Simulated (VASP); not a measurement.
A convergence study with VASP on Al (fcc): one setting is varied, all else stays as given below, so the limit is that of these other settings.

```yaml
crystal:
  lattice:
    - [0.00000, 2.02500, 2.02500]
    - [2.02500, 0.00000, 2.02500]
    - [2.02500, 2.02500, 0.00000]
  atoms:
    - { symbol: Al, position: [0.00000, 0.00000, 0.00000] }
```

These are PBEsol GGA, VASP's PBE PAW potentials (set 64) (plane waves; VASP) values and carry that method's errors. The tightest run used: 550 eV cut-off, 25×25×25 Γ-centred mesh, tetrahedra with Blöchl corrections, potentials Al.

```json
[
 {"setting": "3×3×3 mesh", "E (eV/atom)": "-4.2754", "pressure (GPa)": "-4.23", "irreducible k-points": "4"},
 {"setting": "4×4×4 mesh", "E (eV/atom)": "-4.1349", "pressure (GPa)": "-2.32", "irreducible k-points": "8"},
 {"setting": "5×5×5 mesh", "E (eV/atom)": "-4.0443", "pressure (GPa)": "-2.64", "irreducible k-points": "10"},
 {"setting": "6×6×6 mesh", "E (eV/atom)": "-4.1233", "pressure (GPa)": "-2.53", "irreducible k-points": "16"},
 {"setting": "7×7×7 mesh", "E (eV/atom)": "-4.1087", "pressure (GPa)": "-2.58", "irreducible k-points": "20"},
 {"setting": "8×8×8 mesh", "E (eV/atom)": "-4.1029", "pressure (GPa)": "-2.64", "irreducible k-points": "29"},
 {"setting": "9×9×9 mesh", "E (eV/atom)": "-4.0711", "pressure (GPa)": "-2.99", "irreducible k-points": "35"}
]
```

Task: These are the cheaper rows. Estimate the results at 25×25×25 mesh, and how far the last row shown lies from them.

Result: 
```csv
quantity,tightest run,last row shown is off by
E (eV/atom),-4.0892,0.0181
pressure (GPa),-2.15,-0.84
```

The compound is Al in the fcc structure. The cell was not relaxed at this level. In a metal, the stress computed with Blöchl corrections isn't the exact derivative of the energy, so these pressures carry an error of their own besides that of the mesh.
